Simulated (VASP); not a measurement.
HgS (zinc blende), at 1.04 of the tabulated volume:

```
HgS
1.0
    0.00000     2.96349     2.96349
    2.96349     0.00000     2.96349
    2.96349     2.96349     0.00000
Hg S
1 1
Cartesian
  0.00000   0.00000   0.00000
  1.48175   1.48175   1.48175
```

The lowest empty band near Γ, direction [111], from mBJ (TB09) with spin-orbit coupling in VASP (PAW); its two spin partners are averaged. The gap over the points computed is 0.53 eV, and the next band on that side lies 5.45 eV away at the edge.

Numerical set-up: 400 eV cut-off, 9×9×9 Γ-centred mesh, Gaussian smearing of 0.050 eV, potentials Hg S.

| distance from the edge in k (1/Å) | distance in energy (meV) |
|---|---|
| 0.012 | 6.5 |
| 0.018 | 14.5 |
| 0.025 | 27.3 |
| 0.035 | 51.4 |
| 0.050 | 97.6 |
| 0.070 | 171.6 |

### Question
Fit E(1 + αE) = ħ²k²/2m* (ħ²/2m0 = 3.810 eV Å²) and predict the row at 0.095 1/Å.

### Answer
Least squares on the energies gives the electron mass m* = 0.083 m0 and α = 1.81 per eV, and so 276.2 meV. The run gave 275.2 meV, -1.0 meV from the fit. So light an electron mass at Γ scales with the gap, and carries this level's error in it.

Left out are points under 3 meV from the edge, since the levels carry 0.1 meV, and points farther than half the way to the next band.

The compound is HgS in the zinc blende structure, metacinnabar; cinnabar is the stable form. The cell was not relaxed at this level.
